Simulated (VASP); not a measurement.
# Si (R-3m) in VASP: further runs

The runs below take Si through relaxation of the atoms, with PBEsol.

All numbers are computed with VASP 6.6.1; they aren't measurements. Logs are shortened: lines on timing, memory, paths and dates and some standing lists are left out, and cuts for length are marked.

## (1) The cell of the first run

It takes space group R-3m (No. 166, trigonal). The conventional cell has a = 3.823 Å, b = 3.823 Å, c = 9.600 Å, α = 90.00°, β = 90.00°, γ = 120.00°. Within 3.1 Å of Si (site symmetry 3m) lie 4 Si at 2.35 to 2.40 Å.

## (2) Relaxation of the atoms, PBEsol (strained cell)

INCAR reads:

```
PREC = Accurate
ENCUT = 450
EDIFF = 1E-7
ISMEAR = 0
SIGMA = 0.02
LREAL = F
LASPH = T
NELM = 120
ALGO = Normal
ISIF = 2
LWAVE = F
LCHARG = F
GGA = PS
IBRION = 2
NSW = 60
EDIFFG = -0.002
GGA_COMPAT = F
NELMIN = 4
```

KPOINTS reads:

```
Automatic mesh
0
Gamma
  9 9 9
```

POSCAR reads:

```
Si
1.0
    0.0452805072      2.7485267854      2.7485267854
    2.7485267854      0.0452805072      2.7485267854
    2.7485267854      2.7485267854      0.0452805072
Si
2
Direct
    0.0000000000      0.0000000000      0.0000000000
    0.2500000000      0.2500000000      0.2500000000
```

Potentials or basis: VASP PAW PBE potentials, release 64 (Si).

Started as:

```console
$ cat potpaw_PBE.64/Si/POTCAR > POTCAR
$ mpirun -np 1 vasp_std > vasp.out
```

OUTCAR:

```text
PREC = Accurate
   ENCUT = 450
   EDIFF = 1E-7
   ISMEAR = 0
   LREAL = F
   LASPH = T
   NELM = 120
   ISIF = 2
   GGA = PS
   IBRION = 2
   NSW = 60
   EDIFFG = -0.002
   NELMIN = 4

 ion  position               nearest neighbor table
   1  0.000  0.000  0.000-   2 2.35   2 2.35   2 2.35   2 2.40
   2  0.250  0.250  0.250-   1 2.35   1 2.35   1 2.35   1 2.40

  LATTYP: Found a trigonal (rhomboedric) cell.
 ALAT       =     3.8872675885
 COS(alpha) =     0.5164043865

  Lattice vectors:

 A1 = (   0.0452805072,   2.7485267854,   2.7485267854)
 A2 = (   2.7485267854,   0.0452805072,   2.7485267854)
 A3 = (   2.7485267854,   2.7485267854,   0.0452805072)

Analysis of symmetry for initial positions (statically):
=====================================================================
 Subroutine PRICEL returns:
 Original cell was already a primitive cell.

 Routine SETGRP: Setting up the symmetry group for a
 trigonal (rhombohedral) supercell.

 Subroutine GETGRP returns: Found 12 space group operations
 (whereof  6 operations were pure point group operations)
 out of a pool of 12 trial point group operations.

The static configuration has the point symmetry C_3v.
 The point group associated with its full space group is D_3d.

Analysis of symmetry for dynamics (positions and initial velocities):
=====================================================================
 Subroutine PRICEL returns:
 Original cell was already a primitive cell.

 Routine SETGRP: Setting up the symmetry group for a
 trigonal (rhombohedral) supercell.

 Subroutine GETGRP returns: Found 12 space group operations
 (whereof  6 operations were pure point group operations)
 out of a pool of 12 trial point group operations.

The dynamic configuration has the point symmetry C_3v.
 The point group associated with its full space group is D_3d.

 Subroutine INISYM returns: Found 12 space group operations
 (whereof  6 operations are pure point group operations),
 and found     1 'primitive' translations

----------------------------------------------------------------------------------------

                                     Primitive cell

  volume of cell :      40.5008

  direct lattice vectors                    reciprocal lattice vectors
     0.045280507  2.748526785  2.748526785    -0.186473934  0.183451666  0.183451666
     2.748526785  0.045280507  2.748526785     0.183451666 -0.186473934  0.183451666
     2.748526785  2.748526785  0.045280507     0.183451666  0.183451666 -0.186473934

  length of vectors
     3.887267588  3.887267588  3.887267588     0.319502043  0.319502043  0.319502043

  position of ions in fractional coordinates (direct lattice)
     0.000000000  0.000000000  0.000000000
     0.250000000  0.250000000  0.250000000

  ion indices of the primitive-cell ions
   primitive index   ion index
                 1           1
                 2           2

----------------------------------------------------------------------------------------

 KPOINTS: Automatic mesh

Automatic generation of k-mesh.
 Grid dimensions read from file:
 generate k-points for:    9    9    9

 Generating k-lattice:

  Cartesian coordinates                     Fractional coordinates (reciprocal lattice)
    -0.020719326  0.020383518  0.020383518     0.111111111  0.000000000 -0.000000000
     0.020383518 -0.020719326  0.020383518     0.000000000  0.111111111 -0.000000000
     0.020383518  0.020383518 -0.020719326     0.000000000  0.000000000  0.111111111

  Length of vectors
     0.035500227  0.035500227  0.035500227

  Shift w.r.t. Gamma in fractional coordinates (k-lattice)
     0.000000000  0.000000000  0.000000000

 Subroutine IBZKPT returns following result:
 ===========================================

 Found     85 irreducible k-points:

 Following reciprocal coordinates:
            Coordinates               Weight
  0.000000  0.000000  0.000000      1.000000
  0.111111  0.000000 -0.000000      6.000000
  0.222222 -0.000000  0.000000      6.000000
  0.333333  0.000000  0.000000      6.000000
  0.444444 -0.000000  0.000000      6.000000
  0.111111  0.111111 -0.000000      6.000000
[... 16 lines left out ...]
 -0.333333  0.333333  0.000000      6.000000
  0.444444  0.444444 -0.000000      6.000000
 [... further k-points ...]
   k-points           NKPTS =     85   k-points in BZ     NKDIM =     85   number of bands    NBANDS=      8
   number of dos      NEDOS =    301   number of ions     NIONS =      2
   total plane-waves  NPLWV =  21952
   dimension x,y,z NGX =    28 NGY =   28 NGZ =   28
   dimension x,y,z NGXF=    56 NGYF=   56 NGZF=   56
   ions per type =               2
   NGX,Y,Z   is equivalent  to a cutoff of  11.97, 11.97, 11.97 a.u.
   NGXF,Y,Z  is equivalent  to a cutoff of  23.95, 23.95, 23.95 a.u.
 SYSTEM =  unknown system
   PREC   = accura    normal or accurate (medium, high low for compatibility)
   ISTART =      0    job   : 0-new  1-cont  2-samecut
   ICHARG =      2    charge: 1-file 2-atom 10-const
   ISPIN  =      1    spin polarized calculation?
   LNONCOLLINEAR =      F non collinear calculations
   LSORBIT =      F    spin-orbit coupling
   LASPH  =      T    aspherical Exc in radial PAW
   ENCUT  =  450.0 eV  33.07 Ry    5.75 a.u.   6.72  6.72  6.72*2*pi/ulx,y,z
   NELM   =    120;   NELMIN=  4; NELMDL= -5     # of ELM steps
   EDIFF  = 0.1E-06   stopping-criterion for ELM
   LREAL  =      F    real-space projection
   EDIFFG = -.2E-02   stopping-criterion for IOM
   NSW    =     60    number of steps for IOM
   IBRION =      2    ionic relax: 0-MD 1-quasi-New 2-CG
   NFREE  =      1    steps in history (QN), initial steepest desc. (CG)
   ISIF   =      2    stress and relaxation
   ISYM   =      2    0-nonsym 1-usesym 2-fastsym
   POTIM  = 0.5000    time-step for ionic-motion
   TEBEG  =    0.0;   TEEND  =   0.0 temperature during run
   PSTRESS=    0.0 pullay stress
   NELECT =       8.0000    total number of electrons
   NUPDOWN=      -1.0000    fix difference up-down
   EMIN   =  10.00;   EMAX   =-10.00  energy-range for DOS
   EFERMI =   0.00;   METHOD = LEGACY
   ISMEAR =     0;   SIGMA  =   0.02  broadening in eV -4-tet -1-fermi 0-gaus
   EFERMI_NEDOS =   21; number of points for ismear=-14 and -15
   IALGO  =     38    algorithm
   IMIX   =      4    mixing-type and parameters
     AMIX     =   0.40;   BMIX     =  1.00
     AMIX_MAG =   1.60;   BMIX_MAG =  1.00
  volume/ion in A,a.u.               =      20.25       136.66
  Fermi-wavevector in a.u.,A,eV,Ry     =   0.953418  1.801699 12.367786  0.909007
  Thomas-Fermi vector in A             =   2.082072
   LORBIT       =      0    0 simple, 1 ext, 2 COOP (PROOUT), +10 PAW based schemes
   GGA     = PS    functional components
   LHFCALC =     F    Hartree Fock is set to
   AEXX    =    0.0000 exact exchange contribution
   IVDW    =     0    specifies the selected vdW correction
   LEPSILON=     F    determine dielectric tensor
   LRPA    =     F    only Hartree local field effects (RPA)
 conjugate gradient relaxation of ions
 non-spin polarized calculation
 Gauss-broadening in eV      SIGMA  =   0.02
  energy-cutoff  :      450.00
  volume of cell :       40.50
 maximum number of plane-waves:       905
   NGX = 13   NGY = 13   NGZ = 13

--------------------------------------- Ionic step        1  -------------------------------------------

 number of electron       8.0000000 magnetization

 Free energy of the ion-electron system (eV)
  ---------------------------------------------------
  ext. energy  EPLUGINS =         0.00000000
  ---------------------------------------------------
  free energy    TOTEN  =       -11.48077898 eV

  energy without entropy =      -11.48077898  energy(sigma->0) =      -11.48077898

------------------------ aborting loop because EDIFF is reached ----------------------------------------

  FORCE on cell =-STRESS in cart. coord.  units (eV):
  Direction    XX          YY          ZZ          XY          YZ          ZX
  --------------------------------------------------------------------------------------
  -------------------------------------------------------------------------------------
  Total       -0.1820783     -0.1820783     -0.1820783     -0.4070149     -0.4070149     -0.4070149
  in kB       -7.2028577     -7.2028577     -7.2028577    -16.1011538    -16.1011538    -16.1011538
  external PRESSURE =      -7.2028577 kB  Pullay stress =       0.0000000 kB
[... 57 lines left out ...]
  energy  without entropy=      -11.4832005858  energy(sigma->0) =      -11.48320059

--------------------------------------- Ionic step        3  -------------------------------------------

 number of electron       8.0000000 magnetization

 Free energy of the ion-electron system (eV)
  ---------------------------------------------------
  ext. energy  EPLUGINS =         0.00000000
  ---------------------------------------------------
  free energy    TOTEN  =       -11.48330391 eV

  energy without entropy =      -11.48330391  energy(sigma->0) =      -11.48330391

 E-fermi :   5.8749     XC(G=0):  -9.5101

 val. band max:        5.7553333072   @ k =   0.0000   0.0000   0.0000
 cond. band min:       6.1307711055   @ k =   0.4444   0.4444  -0.0000
 fundamental gap:      0.3754377983
 Fermi energy:         5.8748834082

 k-point     1 :       0.0000    0.0000    0.0000
  band No.  band energies     occupation
      1      -6.2360      2.00000
      2       5.5214      2.00000
      3       5.7553      2.00000
      4       5.7553      2.00000
      5       7.9182      0.00000
      6       8.2845      0.00000
      7       8.2845      0.00000
      8       8.9591      0.00000
[... 243 lines left out ...]
 k-point    24 :       0.4444    0.4444   -0.0000
  band No.  band energies     occupation
      1      -2.9364      2.00000
      2      -1.2300      2.00000
      3       2.7769      2.00000
      4       2.9885      2.00000
      5       6.1308      0.00000
      6       6.5917      0.00000
      7      14.8686      0.00000
      8      14.8993      0.00000

 [... further k-points ...]

------------------------ aborting loop because EDIFF is reached ----------------------------------------

  FORCE on cell =-STRESS in cart. coord.  units (eV):
  Direction    XX          YY          ZZ          XY          YZ          ZX
  --------------------------------------------------------------------------------------
  -------------------------------------------------------------------------------------
  Total       -0.2013111     -0.2013111     -0.2013111     -0.3111055     -0.3111055     -0.3111055
  in kB       -7.9636924     -7.9636924     -7.9636924    -12.3070605    -12.3070605    -12.3070605
  external PRESSURE =      -7.9636924 kB  Pullay stress =       0.0000000 kB
[... 17 lines left out ...]
  FREE ENERGIE OF THE ION-ELECTRON SYSTEM (eV)
  ---------------------------------------------------
  free  energy   TOTEN  =       -11.4833039133 eV

  energy  without entropy=      -11.4833039133  energy(sigma->0) =      -11.48330391

 reached required accuracy - stopping structural energy minimisation
```

It took 36 s on 1 thread of Intel Xeon 6975P-C, shared host; peak memory 0.16 GiB.

Results:

| Quantity | Value |
| --- | --- |
| Free energy | -11.4833 eV |
| Energy gained by relaxing | 1.3 meV/atom |
| Ionic steps | 3 |
| Pressure after relaxing | -0.8 GPa |
| Band gap on the k mesh | 0.38 eV, indirect (least direct gap 2.16 eV) |

Step by step:
| step | energy change (eV) | largest force (eV/Å) | pressure (GPa) |
| --- | --- | --- | --- |
| 1 | 0.0000 | 0.2493 | -0.72 |
| 2 | -0.0024 | 0.0518 | -0.81 |
| 3 | -0.0025 | 0.0000 | -0.80 |

Final structure:
```
Si
1.0
     0.04528    2.74853    2.74853
     2.74853    0.04528    2.74853
     2.74853    2.74853    0.04528
Si
2
Direct
  0.00104 0.00104 0.00104
  0.24896 0.24896 0.24896
```

Caveat: the cell differs from its parent crystal (strained cell); the PAW data sets were made with another functional, which shifts forces and pressure a little. A k mesh can miss the band edges.

(Continued in part 2 of 2.)
